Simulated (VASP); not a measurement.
All values below come from PBE GGA, VASP's PBE PAW potentials (set 64) (plane waves; VASP).

VASP ran on this input.

File KPOINTS:
```
Automatic mesh
0
Gamma
8 8 5
0 0 0
```

### INCAR
```
# general
SYSTEM =PtTe2
PREC   =Accurate
ENCUT  =530
LREAL  =.FALSE.
LASPH  =.TRUE.

# electronic loop
EDIFF  =1E-7
NELM   =100
ALGO   =Normal
LMAXMIX=6

# smearing
ISMEAR =1
SIGMA  =0.1

# functional
GGA    =PE

# ions
IBRION =6
NSW    =1
ISIF   =3
POTIM  =0.015
NFREE  =2

# output
LWAVE  =.FALSE.
LCHARG =.FALSE.
```

POSCAR:
```
PtTe2
1
    2.0420442728    -3.5369240395     0.0000000000
    2.0420442728     3.5369240395     0.0000000000
    0.0000000000     0.0000000000     5.3828961493
Te Pt
2 1
Direct
  0.3333330000   0.6666670000   0.2532536972
  0.6666670000   0.3333330000   0.7467463028
  1.0000000000   0.0000000000   0.0000000000
```

POTCAR, in this order: Te Pt (PBE.64 set). Program: vasp_std.

The resulting files:

VASP stops with an error: RE_READ_KPOINTS: the new IBZ does not contain all k-points of the original IBZ. ... try setting KBLOWUP=.FALSE. ... as a last resort: switch off symmetry ----> I REFUSE TO CONTINUE WITH THIS SICK JOB ... BYE!!! <----

The compound is PtTe2 in the 1T layered structure. It was relaxed first, which changed the volume by +6 %.
